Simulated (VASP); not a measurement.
# Sr2SO (P4/mmm) in VASP: single point with HSE06

Aim: the single point of Sr2SO with HSE06.

Everything below comes from runs of VASP 6.6.1. Logs are shortened: lines on timing, memory, paths and dates and some standing lists are left out, and cuts for length are marked.

### 1 The cell of the first run

It takes space group P4/mmm (No. 123, tetragonal). Conventional cell: a = 4.021 Å, b = 4.021 Å, c = 5.692 Å, α = 90.00°, β = 90.00°, γ = 90.00°. Within 3.7 Å of O (site symmetry 4/mmm) lie 6 Sr at 2.84 to 2.85 Å. Within 3.7 Å of Sr (site symmetry 4/mmm) lie 4 S at 2.84 Å and 2 O at 2.85 Å. Sr (site symmetry 4/mmm) has 4 O at 2.84 Å and 2 S at 2.85 Å within 3.7 Å. Within 3.7 Å of S (site symmetry 4/mmm) lie 6 Sr at 2.84 to 2.85 Å.

### 2 Single point, HSE06

POSCAR reads:

```
Sr2SO
1.0
    4.0208837443      0.0000000000      0.0000000000
    0.0000000000      4.0208837443      0.0000000000
    0.0000000000      0.0000000000      5.6918926636
O Sr S
1 2 1
Direct
    0.0000000000      0.0000000000      0.0000000000
    0.0000000000      0.0000000000      0.5000000000
    0.5000000000      0.5000000000      0.0000000000
    0.5000000000      0.5000000000      0.5000000000
```

INCAR.step1 reads:

```
SYSTEM = Sr2SO
ALGO     = Normal         ! electronic algorithm
EDIFF    = 1E-5           ! SCF threshold, eV
ENCUT    = 520            ! plane-wave cutoff, eV
GGA      = PE             ! functional
ISIF     = 2              ! what is computed and relaxed
ISMEAR   = 0              ! smearing method
LASPH    = .True.         ! aspherical terms in the spheres
LCHARG   = .False.        ! write CHGCAR
LREAL    = .False.        ! projectors in reciprocal space
LWAVE    = .True.         ! write WAVECAR
NBANDS   = 24             ! bands
NELM     = 80             ! most SCF steps
PREC     = Accurate       ! precision mode
SIGMA    = 0.01           ! smearing width, eV
```

INCAR.step2 reads:

```
SYSTEM = Sr2SO
ALGO     = Normal         ! electronic algorithm
EDIFF    = 1E-6           ! SCF threshold, eV
ENCUT    = 520            ! plane-wave cutoff, eV
GGA      = PE             ! functional
HFSCREEN = 0.2079         ! screening, 1/A
ISIF     = 2              ! what is computed and relaxed
ISMEAR   = 0              ! smearing method
ISTART   = 1            
LASPH    = .True.         ! aspherical terms in the spheres
LCHARG   = .False.        ! write CHGCAR
LHFCALC  = .True.         ! exact exchange
LREAL    = .False.        ! projectors in reciprocal space
LWAVE    = .False.        ! write WAVECAR
NBANDS   = 24             ! bands
NELM     = 80             ! most SCF steps
PREC     = Accurate       ! precision mode
PRECFOCK = Normal       
SIGMA    = 0.01           ! smearing width, eV
```

KPOINTS reads:

```
k-points
0
Gamma
  4 4 2
  0 0 0
```

Potentials or basis: VASP PAW PBE potentials, release 64 (O, Sr_sv, S).

Launch:

```console
$ cat potpaw_PBE.64/O/POTCAR potpaw_PBE.64/Sr_sv/POTCAR potpaw_PBE.64/S/POTCAR > POTCAR
$ cp INCAR.step1 INCAR
$ mpirun -np 1 vasp_std > vasp.out
$ cp INCAR.step2 INCAR
$ mpirun -np 1 vasp_std > vasp.out
```

OUTCAR:

```text
SYSTEM = Sr2SO
   EDIFF = 1E-6
   ENCUT = 520
   GGA = PE
   HFSCREEN = 0.2079
   ISIF = 2
   ISMEAR = 0
   ISTART = 1
   LASPH = .True.
   LHFCALC = .True.
   LREAL = .False.
   NELM = 80
   PREC = Accurate
   PRECFOCK = Normal

 ion  position               nearest neighbor table
   1  0.000  0.000  0.000-   3 2.84   3 2.84   3 2.84   3 2.84   2 2.85   2 2.85
   2  0.000  0.000  0.500-   4 2.84   4 2.84   4 2.84   4 2.84   1 2.85   1 2.85   3 4.02   3 4.02
                             3 4.02   3 4.02   3 4.02   3 4.02   3 4.02   3 4.02
   3  0.500  0.500  0.000-   1 2.84   1 2.84   1 2.84   1 2.84   4 2.85   4 2.85   2 4.02   2 4.02
                             2 4.02   2 4.02   2 4.02   2 4.02   2 4.02   2 4.02
   4  0.500  0.500  0.500-   2 2.84   2 2.84   2 2.84   2 2.84   3 2.85   3 2.85

  LATTYP: Found a simple tetragonal cell.
 ALAT       =     4.0208837443
 C/A-ratio  =     1.4155825002

  Lattice vectors:

 A1 = (   4.0208837443,   0.0000000000,   0.0000000000)
 A2 = (   0.0000000000,   4.0208837443,   0.0000000000)
 A3 = (   0.0000000000,   0.0000000000,   5.6918926636)

Analysis of symmetry for initial positions (statically):
=====================================================================
 Subroutine PRICEL returns:
 Original cell was already a primitive cell.

 Routine SETGRP: Setting up the symmetry group for a
 simple tetragonal supercell.

 Subroutine GETGRP returns: Found 16 space group operations
 (whereof 16 operations were pure point group operations)
 out of a pool of 16 trial point group operations.

The static configuration has the point symmetry D_4h.

Analysis of symmetry for dynamics (positions and initial velocities):
=====================================================================
 Subroutine PRICEL returns:
 Original cell was already a primitive cell.

 Routine SETGRP: Setting up the symmetry group for a
 simple tetragonal supercell.

 Subroutine GETGRP returns: Found 16 space group operations
 (whereof 16 operations were pure point group operations)
 out of a pool of 16 trial point group operations.

The dynamic configuration has the point symmetry D_4h.

 Subroutine INISYM returns: Found 16 space group operations
 (whereof 16 operations are pure point group operations),
 and found     1 'primitive' translations

----------------------------------------------------------------------------------------

                                     Primitive cell

  volume of cell :      92.0237

  direct lattice vectors                    reciprocal lattice vectors
     4.020883744  0.000000000  0.000000000     0.248701545  0.000000000  0.000000000
     0.000000000  4.020883744  0.000000000     0.000000000  0.248701545  0.000000000
     0.000000000  0.000000000  5.691892664     0.000000000  0.000000000  0.175688485

  length of vectors
     4.020883744  4.020883744  5.691892664     0.248701545  0.248701545  0.175688485

  position of ions in fractional coordinates (direct lattice)
     0.000000000  0.000000000  0.000000000
     0.000000000  0.000000000  0.500000000
     0.500000000  0.500000000  0.000000000
     0.500000000  0.500000000  0.500000000

  ion indices of the primitive-cell ions
   primitive index   ion index
                 1           1
                 2           2
                 3           3
                 4           4

----------------------------------------------------------------------------------------

 KPOINTS: k-points

Automatic generation of k-mesh.
 Grid dimensions read from file:
 generate k-points for:    4    4    2

 Generating k-lattice:

  Cartesian coordinates                     Fractional coordinates (reciprocal lattice)
     0.062175386  0.000000000  0.000000000     0.250000000  0.000000000  0.000000000
     0.000000000  0.062175386  0.000000000     0.000000000  0.250000000  0.000000000
     0.000000000  0.000000000  0.087844243     0.000000000  0.000000000  0.500000000

  Length of vectors
     0.062175386  0.062175386  0.087844243

  Shift w.r.t. Gamma in fractional coordinates (k-lattice)
     0.000000000  0.000000000  0.000000000

 Subroutine IBZKPT returns following result:
 ===========================================

 Found     12 irreducible k-points:

 Following reciprocal coordinates:
            Coordinates               Weight
  0.000000  0.000000  0.000000      1.000000
  0.250000  0.000000  0.000000      4.000000
  0.500000  0.000000  0.000000      2.000000
  0.250000  0.250000  0.000000      4.000000
  0.500000  0.250000  0.000000      4.000000
  0.500000  0.500000  0.000000      1.000000
  0.000000  0.000000  0.500000      1.000000
  0.250000  0.000000  0.500000      4.000000
  0.500000  0.000000  0.500000      2.000000
  0.250000  0.250000  0.500000      4.000000
  0.500000  0.250000  0.500000      4.000000
  0.500000  0.500000  0.500000      1.000000
   k-points           NKPTS =     12   k-points in BZ     NKDIM =     32   number of bands    NBANDS=     24
   number of dos      NEDOS =    301   number of ions     NIONS =      4
   total plane-waves  NPLWV =  37800
   dimension x,y,z NGX =    30 NGY =   30 NGZ =   42
   dimension x,y,z NGXF=    60 NGYF=   60 NGZF=   84
   ions per type =               1   2   1
   NGX,Y,Z   is equivalent  to a cutoff of  12.40, 12.40, 12.27 a.u.
   NGXF,Y,Z  is equivalent  to a cutoff of  24.81, 24.81, 24.53 a.u.
 SYSTEM =  Sr2SO
   PREC   = accura    normal or accurate (medium, high low for compatibility)
   ISTART =      1    job   : 0-new  1-cont  2-samecut
   ICHARG =      0    charge: 1-file 2-atom 10-const
   ISPIN  =      1    spin polarized calculation?
   LNONCOLLINEAR =      F non collinear calculations
   LSORBIT =      F    spin-orbit coupling
   LASPH  =      T    aspherical Exc in radial PAW
   ENCUT  =  520.0 eV  38.22 Ry    6.18 a.u.   7.48  7.48 10.58*2*pi/ulx,y,z
   NELM   =     80;   NELMIN=  2; NELMDL=  0     # of ELM steps
   EDIFF  = 0.1E-05   stopping-criterion for ELM
   LREAL  =      F    real-space projection
   EDIFFG = 0.1E-04   stopping-criterion for IOM
   NSW    =      0    number of steps for IOM
   IBRION =     -1    ionic relax: 0-MD 1-quasi-New 2-CG
   NFREE  =      0    steps in history (QN), initial steepest desc. (CG)
   ISIF   =      2    stress and relaxation
   ISYM   =      3    0-nonsym 1-usesym 2-fastsym
   POTIM  = 0.5000    time-step for ionic-motion
   TEBEG  =    0.0;   TEEND  =   0.0 temperature during run
   PSTRESS=    0.0 pullay stress
   NELECT =      32.0000    total number of electrons
   NUPDOWN=      -1.0000    fix difference up-down
   EMIN   =  10.00;   EMAX   =-10.00  energy-range for DOS
   EFERMI =   0.00;   METHOD = LEGACY
   ISMEAR =     0;   SIGMA  =   0.01  broadening in eV -4-tet -1-fermi 0-gaus
   EFERMI_NEDOS =   21; number of points for ismear=-14 and -15
   IALGO  =     38    algorithm
   IMIX   =      1    mixing-type and parameters
     AMIX     =   0.40;   BMIX     =  1.00
     AMIX_MAG =   1.60;   BMIX_MAG =  1.00
  volume/ion in A,a.u.               =      23.01       155.25
  Fermi-wavevector in a.u.,A,eV,Ry     =   1.151220  2.175490 18.031896  1.325307
  Thomas-Fermi vector in A             =   2.287879
   LORBIT       =      0    0 simple, 1 ext, 2 COOP (PROOUT), +10 PAW based schemes
   GGA     = PE    functional components
   LHFCALC =     T    Hartree Fock is set to
   PRECFOCK=normal    Normal, Fast or Accurate (Low or Medium for compatibility)
   ENCUT4O =  -1.0   cutoff for four orbital integrals eV
   NKREDX  =     1    reduce k-point grid by
   NKREDY  =     1    reduce k-point grid by
   NKREDZ  =     1    reduce k-point grid by
   AEXX    =    0.2500 exact exchange contribution
   HFSCREEN=    0.2079 screening length (either q_TF or 0.3 A-1)
   HFSCREENC=   0.2079 screening length for correlation (either q_TF or 0.3 A-1)
   ENCUTFOCK=  -1.0 apply spherical cutoff to Coloumb kernel
   IVDW    =     0    specifies the selected vdW correction
   LEPSILON=     F    determine dielectric tensor
   LRPA    =     F    only Hartree local field effects (RPA)
 non-spin polarized calculation
 Gauss-broadening in eV      SIGMA  =   0.01
  energy-cutoff  :      520.00
  volume of cell :       92.02
 maximum number of plane-waves:      2494
 NGX is ok and might be reduce to    30
  NGX = 24; NGY = 24; NGZ = 32

 number of electron      31.9999990 magnetization

 Free energy of the ion-electron system (eV)
  ---------------------------------------------------
  ext. energy  EPLUGINS =         0.00000000
  ---------------------------------------------------
  free energy    TOTEN  =       -24.56857350 eV

  energy without entropy =      -24.56857350  energy(sigma->0) =      -24.56857350

 E-fermi :   1.1091     XC(G=0):  -7.6271

 val. band max:        1.0172633235   @ k =   0.0000   0.0000   0.0000
 cond. band min:       4.3950203277   @ k =   0.0000   0.0000   0.0000
 fundamental gap:      3.3777570042
 Fermi energy:         1.1091042421

 k-point     1 :       0.0000    0.0000    0.0000
  band No.  band energies     occupation
      1     -34.5567      2.00000
      2     -34.4783      2.00000
      3     -15.6410      2.00000
      4     -15.3531      2.00000
      5     -15.3531      2.00000
      6     -15.1308      2.00000
[... 16 lines left out ...]
     23       7.9140      0.00000
     24       9.6251      0.00000

 k-point     2 :       0.2500    0.0000    0.0000
  band No.  band energies     occupation
      1     -34.5453      2.00000
      2     -34.4753      2.00000
      3     -15.7869      2.00000
      4     -15.6170      2.00000
      5     -15.5811      2.00000
      6     -15.3068      2.00000
[... 16 lines left out ...]
     23       9.3669      0.00000
     24       9.5947      0.00000

 k-point     3 :       0.5000    0.0000    0.0000
  band No.  band energies     occupation
      1     -34.5334      2.00000
      2     -34.4729      2.00000
      3     -16.0501      2.00000
      4     -15.8796      2.00000
      5     -15.5060      2.00000
      6     -15.2521      2.00000
[... 16 lines left out ...]
     23       9.2660      0.00000
     24       9.7159      0.00000
[... 190 lines left out ...]
 k-point    11 :       0.5000    0.2500    0.5000
  band No.  band energies     occupation
      1     -34.5272      2.00000
      2     -34.4654      2.00000
      3     -16.0562      2.00000
      4     -15.9594      2.00000
      5     -15.4138      2.00000
      6     -15.3605      2.00000
[... 16 lines left out ...]
     23      10.3240      0.00000
     24      10.5709      0.00000

 k-point    12 :       0.5000    0.5000    0.5000
  band No.  band energies     occupation
      1     -34.5215      2.00000
      2     -34.4580      2.00000
      3     -15.7058      2.00000
      4     -15.6184      2.00000
      5     -15.5693      2.00000
      6     -15.5693      2.00000
[... 16 lines left out ...]
     23      10.2633      0.00000
     24      11.2955      0.00000

------------------------ aborting loop because EDIFF is reached ----------------------------------------

  FORCE on cell =-STRESS in cart. coord.  units (eV):
  Direction    XX          YY          ZZ          XY          YZ          ZX
  --------------------------------------------------------------------------------------
  -------------------------------------------------------------------------------------
  Total       -0.0571814     -0.0571814      0.4288400      0.0000000      0.0000000      0.0000000
  in kB       -0.9955553     -0.9955553      7.4663113      0.0000000      0.0000000      0.0000000
  external PRESSURE =       1.8250669 kB  Pullay stress =       0.0000000 kB

 VOLUME and BASIS-vectors are now :
 -----------------------------------------------------------------------------
  energy-cutoff  :      520.00
  volume of cell :       92.02
      direct lattice vectors                 reciprocal lattice vectors
     4.020883744  0.000000000  0.000000000     0.248701545  0.000000000  0.000000000
     0.000000000  4.020883744  0.000000000     0.000000000  0.248701545  0.000000000
     0.000000000  0.000000000  5.691892664     0.000000000  0.000000000  0.175688485

 POSITION                                       TOTAL-FORCE (eV/Angst)
 -----------------------------------------------------------------------------------
      0.00000      0.00000      0.00000         0.000000      0.000000      0.000000
      0.00000      0.00000      2.84595         0.000000      0.000000      0.000000
      2.01044      2.01044      0.00000         0.000000      0.000000      0.000000
      2.01044      2.01044      2.84595         0.000000      0.000000      0.000000
 -----------------------------------------------------------------------------------
    total drift:                                0.000002     -0.000000      0.000001

  FREE ENERGIE OF THE ION-ELECTRON SYSTEM (eV)
  ---------------------------------------------------
  free  energy   TOTEN  =       -24.5685734959 eV

  energy  without entropy=      -24.5685734959  energy(sigma->0) =      -24.56857350
```

It took 32 min on 1 thread of Intel Xeon 8259CL, shared host; peak memory 0.33 GiB.

Results:

```
Free energy            : -24.5686 eV
Pressure               : 0.2 GPa
Band gap on the k mesh : 3.38 eV
```

Levels at points of the mesh, in eV from the valence-band top:
```csv
k point,band 12,band 13,band 14,band 15,band 16,band 17,band 18,band 19,band 20,band 21
"(0.00, 0.00, 0.00)",-0.55,-0.55,-0.03,0.00,0.00,3.38,4.26,6.02,6.02,6.40
"(0.50, 0.00, 0.00)",-1.67,-1.29,-1.28,-0.62,-0.48,5.67,6.81,7.19,7.31,7.51
"(0.50, 0.50, 0.00)",-1.49,-0.76,-0.29,-0.29,-0.18,3.60,3.60,7.03,7.89,8.72
"(0.00, 0.00, 0.50)",-1.00,-0.61,-0.61,-0.13,-0.13,3.75,5.46,5.66,6.65,6.98
"(0.50, 0.00, 0.50)",-2.68,-1.77,-1.03,-0.82,-0.68,6.53,7.11,7.54,7.56,8.58
"(0.50, 0.50, 0.50)",-1.52,-1.52,-0.78,-0.60,-0.60,5.49,5.49,7.06,7.06,8.18
```

Caveat: the k points lie up to 0.55 Å⁻¹ apart; the PAW data sets were made with another functional, which shifts forces and pressure a little. A k mesh can miss the band edges.
